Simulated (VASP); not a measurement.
Wanted: the native input for a VASP 6.6.1 run.

```
Task                   : single point
Functional             : LDA
Potentials or basis    : VASP PAW LDA potentials, release 64 (Cl, Cd)
Cutoff                 : 520 eV
k mesh                 : 1 × 1 × 1
Occupations            : gaussian, width 0.01 eV
Spin                   : no spin polarisation
Further INCAR settings : ALGO = Normal; EDIFF = 1e-07
```

The structure of Cl2Cd lies in POSCAR:

```
CdCl2
1.0
   13.0000000000      0.0000000000      0.0000000000
    0.0000000000     12.0000000000      0.0000000000
    0.0000000000      0.0000000000     11.0000000000
Cl Cd
2 1
Direct
    0.6188038500      0.6143125000      0.5919909100
    0.3831961500      0.3891875000      0.4141909100
    0.5009807700      0.5017791700      0.5030818200
```

These files were run (other wordings do the same):

INCAR

```
SYSTEM = CdCl2
PREC = Accurate ; ENCUT = 520
EDIFF = 1E-7 ; ISMEAR = 0
SIGMA = 0.01 ; LREAL = .FALSE.
LASPH = .TRUE. ; NELM = 80
ALGO = Normal ; ISIF = 2
LWAVE = .FALSE. ; LCHARG = .FALSE.
GGA = CA
```

KPOINTS

```
regular mesh
0
G
  1 1 1
  0 0 0
```

Potentials or basis: VASP PAW LDA potentials, release 64 (Cl, Cd).

Run with:

```console
$ cat potpaw_LDA.64/Cl/POTCAR potpaw_LDA.64/Cd/POTCAR > POTCAR
$ mpirun -np 1 vasp_gam > vasp.out
```

It gave:

```
Largest force                   : 0.405 eV/Å
Gap between the frontier levels : 4.38 eV
```

Run time: 42 s on 1 thread of Intel(R) Xeon(R) 6975P-C (Granite Rapids) (shared host), peak memory 0.79 GiB.
